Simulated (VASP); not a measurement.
Output of a VASP run:

### OSZICAR
```
       N       E                     dE             d eps       ncg     rms          rms(c)
DAV:   1     0.167804309346E+03    0.16780E+03   -0.11042E+04   512   0.131E+03
DAV:   2     0.212078146968E+01   -0.16568E+03   -0.16391E+03   568   0.377E+02
DAV:   3    -0.114916830751E+02   -0.13612E+02   -0.13592E+02   976   0.823E+01
DAV:   4    -0.117852131619E+02   -0.29353E+00   -0.29345E+00   720   0.118E+01
DAV:   5    -0.117983628554E+02   -0.13150E-01   -0.13150E-01   888   0.154E+00    0.599E+00
DAV:   6    -0.105134765157E+02    0.12849E+01   -0.40684E+00   536   0.918E+00    0.511E+00
DAV:   7    -0.104231968862E+02    0.90280E-01   -0.96389E-01   664   0.394E+00    0.422E+00
DAV:   8    -0.104192564518E+02    0.39404E-02   -0.26735E-01   544   0.254E+00    0.773E-01
DAV:   9    -0.104057008259E+02    0.13556E-01   -0.81573E-02   592   0.103E+00    0.478E-01
DAV:  10    -0.104070197926E+02   -0.13190E-02   -0.40414E-03   624   0.346E-01    0.901E-02
DAV:  11    -0.104070017116E+02    0.18081E-04   -0.68135E-04   744   0.934E-02    0.851E-02
DAV:  12    -0.104070398138E+02   -0.38102E-04   -0.67242E-05   600   0.593E-02    0.438E-02
DAV:  13    -0.104070337409E+02    0.60729E-05   -0.42153E-05   840   0.290E-02    0.935E-03
DAV:  14    -0.104070341048E+02   -0.36393E-06   -0.40370E-06   648   0.113E-02    0.859E-03
DAV:  15    -0.104070339146E+02    0.19021E-06   -0.71396E-07   608   0.412E-03    0.160E-03
DAV:  16    -0.104070339190E+02   -0.43849E-08   -0.79037E-08   456   0.187E-03
   1 F= -.10407034E+02 E0= -.10407034E+02  d E =0.000000E+00
```

File OUTCAR:
```
------------------------ aborting loop because EDIFF is reached ----------------------------------------
  FORCE on cell =-STRESS in cart. coord.  units (eV):
  Direction    XX          YY          ZZ          XY          YZ          ZX
  --------------------------------------------------------------------------------------
  Total       -0.0286713     -0.0286713     -0.0286713      0.0000000      0.0000000     -0.0000000
  in kB       -0.4915183     -0.4915183     -0.4915183      0.0000000      0.0000000     -0.0000000
  external PRESSURE =      -0.4915183 kB  Pullay stress =       0.0000000 kB
  volume of cell :       93.46
      direct lattice vectors                 reciprocal lattice vectors
     0.000000000  3.601879464  3.601879464    -0.138816417  0.138816417  0.138816417
     3.601879464  0.000000000  3.601879464     0.138816417 -0.138816417  0.138816417
     3.601879464  3.601879464  0.000000000     0.138816417  0.138816417 -0.138816417
  FREE ENERGIE OF THE ION-ELECTRON SYSTEM (eV)
  ---------------------------------------------------
  free  energy   TOTEN  =       -10.4070339190 eV

  energy  without entropy=      -10.4070339190  energy(sigma->0) =      -10.40703392

 total charge

# of ion       s       p       d       tot
------------------------------------------
    1        1.968   5.562   0.043   7.573
    2        1.968   5.562   0.043   7.573
    3        1.316   2.401   0.000   3.717
--------------------------------------------------
tot          5.252  13.525   0.087  18.863
```
(Selected blocks of OUTCAR.)

File POSCAR:
```
K2S
1
    0.0000000000     3.6018794643     3.6018794643
    3.6018794643     0.0000000000     3.6018794643
    3.6018794643     3.6018794643     0.0000000000
K S
2 1
Direct
  0.2500000000   0.2500000000   0.2500000000
  0.7500000000   0.7500000000   0.7500000000
  0.0000000000   0.0000000000   0.0000000000
```

**Question.** Reconstruct the remaining input files.

**Answer.** One answer among several that fit: the input of the run itself, LDA (Ceperley-Alder, Perdew-Zunger), plane waves, VASP's LDA PAW potentials (set 64).

INCAR:
```
LCHARG=.TRUE.
ISIF=2   ! forces and stress, cell fixed
ENCUT=520   ! plane-wave cut-off (eV)
SYSTEM=K2S
LWAVE=.FALSE.
LEFG=.TRUE.
NELM=100   ! most electronic steps
LORBIT=11   ! lm-projected
ISMEAR=-5   ! tetrahedra, Bloechl
EDIFF=1E-7   ! SCF stop (eV)
NEDOS=601   ! DOS grid
PREC=Accurate
ALGO=Normal   ! blocked Davidson
LASPH=.TRUE.   ! aspherical one-centre terms
LREAL=.FALSE.   ! projection in real space or not
```

File KPOINTS:
```
Automatic mesh
0
Gamma
6 6 6
0 0 0
```

POTCAR, in this order: K_sv S (LDA.64 set). Program: vasp_std.

The compound is K2S in the antifluorite structure. It was relaxed first, which changed the volume by -8 %.
